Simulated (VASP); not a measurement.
Computed with PBE GGA, VASP's PBE PAW potentials (set 64) (plane waves; VASP).

VASP ran on this input.

### POSCAR
```
CsI
1.0
  4.5728390000   0.0000000000   0.0000000000
  0.0000000000   4.5728390000   0.0000000000
  0.0000000000   0.0000000000   4.5728390000
Cs I
1 1
Cartesian
  0.0000000000   0.0000000000   0.0000000000
  2.2864195000   2.2864195000   2.2864195000
```

KPOINTS:
```
kpoints
0
G
  1 1 1
0.5 0.5 0.5
```

### INCAR
```
ALGO = Normal
EDIFF = 1E-6
EDIFFG = -0.01
ENCUT = 180
GGA = PE
IBRION = 2
ISIF = 3
ISMEAR = 1
LASPH = T
LCHARG = F
LMAXMIX = 4
LREAL = F
LWAVE = F
NELM = 100
NSW = 50
PREC = Accurate
SIGMA = 0.2
SYSTEM = CsI
```

POTCAR, in this order: Cs_sv I (PBE.64 set). Program: vasp_std.

Output

File OSZICAR:
```
       N       E                     dE             d eps       ncg     rms          rms(c)
DAV:   1     0.287391809467E+02    0.28739E+02   -0.29684E+03    24   0.477E+02
DAV:   2    -0.769049906020E+01   -0.36430E+02   -0.36059E+02    32   0.114E+02
DAV:   3    -0.952257677368E+01   -0.18321E+01   -0.18258E+01    32   0.280E+01
DAV:   4    -0.954025360632E+01   -0.17677E-01   -0.17675E-01    24   0.317E+00
DAV:   5    -0.954055028365E+01   -0.29668E-03   -0.29667E-03    32   0.346E-01    0.270E+00
DAV:   6    -0.945207696740E+01    0.88473E-01   -0.56631E-02    24   0.159E+00    0.137E+00
DAV:   7    -0.942891133203E+01    0.23166E-01   -0.52726E-02    28   0.158E+00    0.278E-01
DAV:   8    -0.943040414527E+01   -0.14928E-02   -0.30450E-03    24   0.387E-01    0.941E-02
DAV:   9    -0.943049179629E+01   -0.87651E-04   -0.85016E-05    40   0.608E-02    0.334E-02
DAV:  10    -0.943050147475E+01   -0.96785E-05   -0.12964E-05    24   0.262E-02    0.418E-03
DAV:  11    -0.943050129302E+01    0.18173E-06   -0.54040E-07    24   0.540E-03
   1 F= -.94305013E+01 E0= -.94420971E+01  d E =-.943050E+01
       N       E                     dE             d eps       ncg     rms          rms(c)
DAV:   1    -0.701699095197E+02   -0.60739E+02   -0.10259E+03    24   0.259E+02    0.808E+01
DAV:   2    -0.342465158531E+02    0.35923E+02   -0.23942E+01    24   0.351E+01    0.199E+01
DAV:   3    -0.218602944199E+02    0.12386E+02   -0.14879E+01    24   0.247E+01    0.270E+01
DAV:   4    -0.207699190484E+02    0.10904E+01   -0.95796E-01    28   0.615E+00    0.971E+00
DAV:   5    -0.202294733678E+02    0.54045E+00   -0.15278E+00    24   0.787E+00    0.854E+00
DAV:   6    -0.202275055379E+02    0.19678E-02   -0.25665E-02    24   0.142E+00    0.289E+00
DAV:   7    -0.202278143240E+02   -0.30879E-03   -0.31935E-03    24   0.402E-01    0.118E+00
DAV:   8    -0.202269494788E+02    0.86485E-03   -0.16548E-03    24   0.302E-01    0.223E-01
DAV:   9    -0.202269444928E+02    0.49860E-05   -0.10495E-04    28   0.709E-02    0.324E-02
DAV:  10    -0.202269416897E+02    0.28031E-05   -0.44612E-06    24   0.139E-02    0.548E-02
DAV:  11    -0.202269425904E+02   -0.90072E-06   -0.90276E-08    12   0.257E-03
   2 F= -.20226943E+02 E0= -.20238538E+02  d E =-.107964E+02
       N       E                     dE             d eps       ncg     rms          rms(c)
```

OUTCAR:
```
------------------------ aborting loop because EDIFF is reached ----------------------------------------
  FORCE on cell =-STRESS in cart. coord.  units (eV):
  Direction    XX          YY          ZZ          XY          YZ          ZX
  --------------------------------------------------------------------------------------
  Total      -17.1938710    -17.1938710    -17.1938710     -0.0000000     -0.0000000      0.0000000
  in kB     -618.2950654   -618.2950654   -618.2950654     -0.0000000     -0.0000000      0.0000000
  external PRESSURE =    -618.2950654 kB  Pullay stress =       0.0000000 kB
  volume of cell :       44.55
      direct lattice vectors                 reciprocal lattice vectors
     3.545108148  0.000000000  0.000000000     0.282078842 -0.000000000  0.000000000
     0.000000000  3.545108148  0.000000000    -0.000000000  0.282078842  0.000000000
    -0.000000000 -0.000000000  3.545108148    -0.000000000 -0.000000000  0.282078842
 POSITION                                       TOTAL-FORCE (eV/Angst)
 -----------------------------------------------------------------------------------
      0.00000      0.00000      0.00000        -0.000000      0.000000      0.000000
      1.77255      1.77255      1.77255         0.000000     -0.000000      0.000000
 -----------------------------------------------------------------------------------
    total drift:                                0.000000      0.000000      0.000000
  FREE ENERGIE OF THE ION-ELECTRON SYSTEM (eV)
  ---------------------------------------------------
  free  energy   TOTEN  =       -20.2269425904 eV

  energy  without entropy=      -20.2617300226  energy(sigma->0) =      -20.23853840
```
(Selected blocks of OUTCAR.)

File CONTCAR:
```
CsI
   1.00000000000000
     3.5451081481937128    0.0000000000000000    0.0000000000000000
     0.0000000000000000    3.5451081481937128    0.0000000000000000
    -0.0000000000000000   -0.0000000000000000    3.5451081481937128
  Cs              I
     1     1
Direct
     0.0000000000000000    0.0000000000000000    0.0000000000000000
     0.5000000000000000    0.5000000000000000    0.5000000000000000
```

File stdout:
```
...
   1 F= -.94305013E+01 E0= -.94420971E+01  d E =-.943050E+01
 curvature:   0.00 expect dE= 0.000E+00 dE for cont linesearch  0.000E+00
 trial: gam= 0.00000 g(F)=  0.000E+00 g(S)=  0.628E+01 ort = 0.000E+00 (trialstep = 0.100E+01)
 search vector abs. value=  0.628E+01
 bond charge predicted
       N       E                     dE             d eps       ncg     rms          rms(c)
DAV:   1    -0.701699095197E+02   -0.60739E+02   -0.10259E+03    24   0.259E+02    0.808E+01
DAV:   2    -0.342465158531E+02    0.35923E+02   -0.23942E+01    24   0.351E+01    0.199E+01
DAV:   3    -0.218602944199E+02    0.12386E+02   -0.14879E+01    24   0.247E+01    0.270E+01
DAV:   4    -0.207699190484E+02    0.10904E+01   -0.95796E-01    28   0.615E+00    0.971E+00
DAV:   5    -0.202294733678E+02    0.54045E+00   -0.15278E+00    24   0.787E+00    0.854E+00
DAV:   6    -0.202275055379E+02    0.19678E-02   -0.25665E-02    24   0.142E+00    0.289E+00
DAV:   7    -0.202278143240E+02   -0.30879E-03   -0.31935E-03    24   0.402E-01    0.118E+00
DAV:   8    -0.202269494788E+02    0.86485E-03   -0.16548E-03    24   0.302E-01    0.223E-01
DAV:   9    -0.202269444928E+02    0.49860E-05   -0.10495E-04    28   0.709E-02    0.324E-02
DAV:  10    -0.202269416897E+02    0.28031E-05   -0.44612E-06    24   0.139E-02    0.548E-02
DAV:  11    -0.202269425904E+02   -0.90072E-06   -0.90276E-08    12   0.257E-03
   2 F= -.20226943E+02 E0= -.20238538E+02  d E =-.107964E+02
 ZBRENT: can't locate minimum, use default step
 trial-energy change:  -10.796441  1 .order   -8.937467   -6.282132  -11.592802
 step:   4.0000(harm=  4.0000)  dis= 0.00000  next Energy=   -77.044388 (dE=-0.676E+02)
 bond charge predicted
       N       E                     dE             d eps       ncg     rms          rms(c)

 -----------------------------------------------------------------------------
|                                                                             |
|     EEEEEEE  RRRRRR   RRRRRR   OOOOOOO  RRRRRR      ###     ###     ###     |
|     E        R     R  R     R  O     O  R     R     ###     ###     ###     |
|     E        R     R  R     R  O     O  R     R     ###     ###     ###     |
|     EEEEE    RRRRRR   RRRRRR   O     O  RRRRRR       #       #       #      |
|     E        R   R    R   R    O     O  R   R                               |
|     E        R    R   R    R   O     O  R    R      ###     ###     ###     |
|     EEEEEEE  R     R  R     R  OOOOOOO  R     R     ###     ###     ###     |
|                                                                             |
|     ERROR FEXCP: supplied Exchange-correletion table                        |
|      is too small, maximal index : 13860                                    |
|                                                                             |
|       ---->  I REFUSE TO CONTINUE WITH THIS SICK JOB ... BYE!!! <----       |
|                                                                             |
 -----------------------------------------------------------------------------
```

VASP stops with an error: ERROR FEXCP: supplied Exchange-correletion table is too small, maximal index : 13860 ----> I REFUSE TO CONTINUE WITH THIS SICK JOB ... BYE!!! <----

The run did not end as a converged relaxation. At this cut-off the stress carries a Pulay error, which pulls relaxed volumes low. Energy and stress use the plane-wave basis of the starting cell.

The structure comes from a computed database's CsI entry; how it stands against other phases isn't given here. This run relaxes it. Symmetry was kept, so distortions that lower it aren't found. The k-mesh is coarse (spacing up to 1.77 per Å, 2π included), so the numbers are not converged in it. The collapse of the cell to 44.55 Å^3, with a stress that still pulls it smaller, is an artefact of the single k-point and the low cut-off, not a property of CsI. The run is one of a series of settings (EDIFFG = -0.01, ENCUT = 180, IBRION = 2, ISIF = 3, ISMEAR = 1, NSW = 50, SIGMA = 0.2, KPOINTS 1×1×1 Γ-centred mesh shifted by (0.5, 0.5, 0.5) against the base run), some of them coarse on purpose.
